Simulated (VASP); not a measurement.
# Zr₆S₁₁: saddle point by the improved dimer method

Zr₆S₁₁, defect, 17 atoms in the cell. PBE, improved dimer method; PAW potentials Zr_sv, S (PBE set).

Path: a S atom hops into a neighbouring S vacancy; Charge of the cell: 2; Atoms free in the vibrations (from 0): 0, 1, 3, 4, 11.

## Input

INCAR.step1:
```
SYSTEM = Zr6S11
PREC     = Accurate       ! precision mode
ENCUT    = 300            ! plane-wave cutoff, eV
EDIFF    = 1E-7           ! SCF threshold, eV
ISMEAR   = 0              ! smearing method
SIGMA    = 0.05           ! smearing width, eV
LREAL    = .FALSE.        ! projectors in reciprocal space
LASPH    = .TRUE.         ! aspherical terms in the spheres
NELM     = 100            ! most SCF steps
ALGO     = Normal         ! electronic algorithm
LWAVE    = .FALSE.        ! write WAVECAR
LCHARG   = .FALSE.        ! write CHGCAR
ISYM     = 0            
NELECT   = 136.0        
KPAR     = 4            
IBRION   = 2              ! ionic algorithm
NSW      = 100            ! ionic steps
ISIF     = 2              ! what is computed and relaxed
EDIFFG   = -0.005         ! ionic threshold
POTIM    = 0.5            ! step
```

INCAR.step2, as INCAR.step1 but for:
```
- EDIFF = 1E-7
- EDIFFG = -0.005
+ EDIFF = 1E-6
+ EDIFFG = -0.02
```

INCAR.step3, as INCAR.step2 but for:
```
- IBRION = 2
- NSW = 100
- ISIF = 2
- POTIM = 0.5
+ IBRION = 44
+ NSW = 600
```

INCAR.step4, as INCAR.step3 but for:
```
- EDIFF = 1E-6
- IBRION = 44
- NSW = 600
- EDIFFG = -0.02
+ EDIFF = 1E-7
+ IBRION = 5
+ NFREE = 2
+ POTIM = 0.015
+ NSW = 1
```

KPOINTS:
```
k-points
0
Gamma
  2 2 3
```

POSCAR.step1:
```
Zr6S11
1.0
    7.3827650996      0.0000000000      0.0000000000
   -5.5370738247      9.5904931896      0.0000000000
    0.0000000000      0.0000000000      6.0410770100
Zr S
6 11
Direct
    0.0000000000      0.0000000000      0.0000000000
    0.0000000000      0.3333333333      0.0000000000
    0.0000000000      0.6666666667      0.0000000000
    0.5000000000      0.0000000000      0.0000000000
    0.5000000000      0.3333333333      0.0000000000
    0.5000000000      0.6666666667      0.0000000000
    0.1666666666      0.5555555556      0.2379099700
    0.1666666666      0.8888888889      0.2379099700
    0.6666666666      0.2222222222      0.2379099700
    0.6666666666      0.5555555556      0.2379099700
    0.6666666666      0.8888888889      0.2379099700
    0.3333333334      0.1111111111      0.7620900300
    0.3333333334      0.4444444444      0.7620900300
    0.3333333333      0.7777777778      0.7620900300
    0.8333333333      0.1111111111      0.7620900300
    0.8333333333      0.4444444444      0.7620900300
    0.8333333333      0.7777777778      0.7620900300
```

POSCAR.step2:
```
Zr6S11
1.0
    7.3827650996      0.0000000000      0.0000000000
   -5.5370738247      9.5904931896      0.0000000000
    0.0000000000      0.0000000000      6.0410770100
Zr S
6 11
Direct
    0.0000000000      0.0000000000      0.0000000000
    0.0000000000      0.3333333333      0.0000000000
    0.0000000000      0.6666666667      0.0000000000
    0.5000000000      0.0000000000      0.0000000000
    0.5000000000      0.3333333333      0.0000000000
    0.5000000000      0.6666666667      0.0000000000
    0.1666666666      0.5555555556      0.2379099700
    0.1666666666      0.8888888889      0.2379099700
    0.6666666666      0.2222222222      0.2379099700
    0.6666666666      0.5555555556      0.2379099700
    0.6666666666      0.8888888889      0.2379099700
    0.1666666666      0.2222222222      1.2379099700
    0.3333333334      0.4444444444      0.7620900300
    0.3333333333      0.7777777778      0.7620900300
    0.8333333333      0.1111111111      0.7620900300
    0.8333333333      0.4444444444      0.7620900300
    0.8333333333      0.7777777778      0.7620900300
```

POSCAR.step3:
```
Zr6S11                                  
1.0
    7.3827650996      0.0000000000      0.0000000000
   -5.5370738247      9.5904931896      0.0000000000
    0.0000000000      0.0000000000      6.0410770100
Zr S
6 11
Direct
    0.9583809699      0.9572349497      0.9864053961
    0.9943181687      0.3332727675      0.9665116743
    0.0106378336      0.6691849435     -0.0075202287
    0.5227631163     -0.0067578104      1.0020580924
    0.5509663959      0.3626844794      0.9845928805
    0.4930442339      0.6581132082     -0.0235010152
    0.1722770476      0.5465190250      0.2209635862
    0.1751155596      0.8895838459      0.2262589862
    0.6777121080      0.2243944635      0.2242839819
    0.6711914075      0.5559587062      0.2336603842
    0.6652074983      0.8792328759      0.2387261010
    0.2564996333      0.1636054478      0.9878994737
    0.3345033749      0.4408376801      0.7408836652
    0.3351203657      0.7799880315      0.7535115091
    0.8301682466      0.1011729827      0.7536428838
    0.8431987006      0.4500298234      0.7387203661
    0.8396201776      0.7726808237      0.7416432243

   -0.0086619553      0.0185785570      0.0615859264
    0.0720316126     -0.0566229748      0.0155657923
    0.0279563828     -0.0268587318     -0.1674787015
    0.0700356939     -0.0560666576      0.0201496133
   -0.0068679729      0.0191319244      0.0643007994
    0.0277124287     -0.0265778646     -0.1676828174
    0.0359922309      0.0397564455     -0.1055649471
    0.0484735905     -0.0472549275     -0.0693808339
    0.0127671807     -0.0513115627     -0.0274112696
    0.0257755094      0.0711040780     -0.0686635530
    0.0151387698     -0.0779498831     -0.0111129362
   -0.4579256869      0.2627580527      0.7403298046
    0.0517305999     -0.0475382786     -0.0692790283
    0.0358231518      0.0410041194     -0.1048653631
    0.0096575455     -0.0538644394     -0.0288084346
    0.0150950050     -0.0779973872     -0.0118283773
    0.0252659136      0.0697095301     -0.0698556740
```

POSCAR.step4:
```
Zr6S11
1.0
    7.3827650996      0.0000000000      0.0000000000
   -5.5370738247      9.5904931896      0.0000000000
    0.0000000000      0.0000000000      6.0410770100
Zr S
6 11
Selective dynamics
Direct
    0.9310194161      0.9537308390      0.0231923840  T T T
    0.0130253853      0.3235387772      0.9196307059  T T T
    0.0297686611      0.6753356481      0.0105384971  F F F
    0.4974356297      0.0026637599      0.0536213779  T T T
    0.5790474168      0.3730153830      0.9496363077  T T T
    0.4800306671      0.6513170331      0.9642648786  F F F
    0.1679898142      0.5324959929      0.2069424697  F F F
    0.1438669270      0.8736995166      0.2633203376  F F F
    0.7207032573      0.2467756468      0.2030909283  F F F
    0.6668037119      0.5528572396      0.2192917865  F F F
    0.6276396919      0.8707136015      0.2671871417  F F F
    0.2533775647      0.1638757819      0.9808116986  T T T
    0.3662498383      0.4545975887      0.7094658140  F F F
    0.3410122231      0.7935544044      0.7671185194  F F F
    0.7870961625      0.0797495804      0.7693169690  F F F
    0.8827833177      0.4562637908      0.7067150375  F F F
    0.8428751533      0.7735516598      0.7545961075  F F F
```

POSCAR.step5:
```
Zr6S11
1.0
    7.3827650996      0.0000000000      0.0000000000
   -5.5370738247      9.5904931896      0.0000000000
    0.0000000000      0.0000000000      6.0410770100
Zr S
6 11
Selective dynamics
Direct
    0.9757382223      0.9720295931      0.9675413250  T T T
    0.9881663994      0.3440470799      0.9632689649  T T T
    0.0130391082      0.6746301693      0.0430257626  F F F
    0.5038774600      0.0031248695      0.9970064869  T T T
    0.5324593697      0.3478915463      0.9696062278  T T T
    0.4909934967      0.6617335205      0.0250367079  F F F
    0.1561745550      0.5395917105      0.2505253611  F F F
    0.1659492806      0.8998545083      0.2447737183  F F F
    0.6773426117      0.2318824228      0.2233577283  F F F
    0.6555860832      0.5423143833      0.2481303665  F F F
    0.6770905838      0.8945264650      0.2374937217  F F F
    0.3260593119      0.1162874379      0.7749826580  T T T
    0.3341171003      0.4442764550      0.7667044339  F F F
    0.3254273276      0.7722728597      0.7814697779  F F F
    0.8420352966      0.1136771096      0.7641130132  F F F
    0.8460391180      0.4603743910      0.7410880087  F F F
    0.8232380081      0.7592632562      0.7639657675  F F F
```

Commands (each step's output is kept before the next begins):
```
cat potpaw_PBE.64/Zr_sv/POTCAR potpaw_PBE.64/S/POTCAR > POTCAR
cp INCAR.step1 INCAR
cp POSCAR.step1 POSCAR
mpirun -np 8 vasp_std > vasp.out
cp INCAR.step2 INCAR
cp POSCAR.step2 POSCAR
mpirun -np 8 vasp_std > vasp.out
# the block under the positions in POSCAR is the starting axis: the straight line between the two relaxed ends
cp INCAR.step3 INCAR
cp POSCAR.step3 POSCAR
mpirun -np 8 vasp_std > vasp.out
# POSCAR: the saddle point
cp INCAR.step4 INCAR
cp POSCAR.step4 POSCAR
mpirun -np 8 vasp_std > vasp.out
# POSCAR: the relaxed minimum
cp POSCAR.step5 POSCAR
mpirun -np 8 vasp_std > vasp.out
```

## Result

- Barrier (eV): 0.959
- Barrier with zero-point energies (eV): 0.952
- Imaginary frequency (cm⁻¹): 116
- Imaginary modes at the saddle: 1
- Attempt frequency (THz): 8.0
- Force evaluations of the dimer: 120
- Largest force left (eV/Å): 0.0196

Vibrations (cm⁻¹; a negative value is imaginary):

| Mode | Minimum | Saddle |
|---|---|---|
| 1 | 300 | 489 |
| 2 | 291 | 287 |
| 3 | 258 | 247 |
| 4 | 243 | 226 |
| 5 | 231 | 211 |
| 6 | 208 | 194 |
| 7 | 202 | 178 |
| 8 | 172 | 172 |
| 9 | 168 | 151 |
| 10 | 162 | 149 |
| 11 | 153 | 146 |
| 12 | 141 | 127 |
| 13 | 135 | 114 |
| 14 | 116 | 68 |
| 15 | 101 | -116 |

Harmonic rate, classical:

| Temperature (K) | Jumps per second |
|---|---|
| 300 | 0.00062 |
| 600 | 7e+04 |
| 900 | 3.4e+07 |

The cell is ZrS2 (18 atoms) with one S atom missing.

Limits: the cell holds 17 atoms, so the vacancy or interstitial meets its own images and the barrier isn't that of a lone defect; the cell is charged against a uniform background; the barrier compares two equally charged cells; the attempt frequency counts five atoms alone, the hopping one and four around it, while all others are held.

VASP 6.6.1 took 2018 s on 8 cores (AMD EPYC 9R45 (Zen 5)), a shared host.
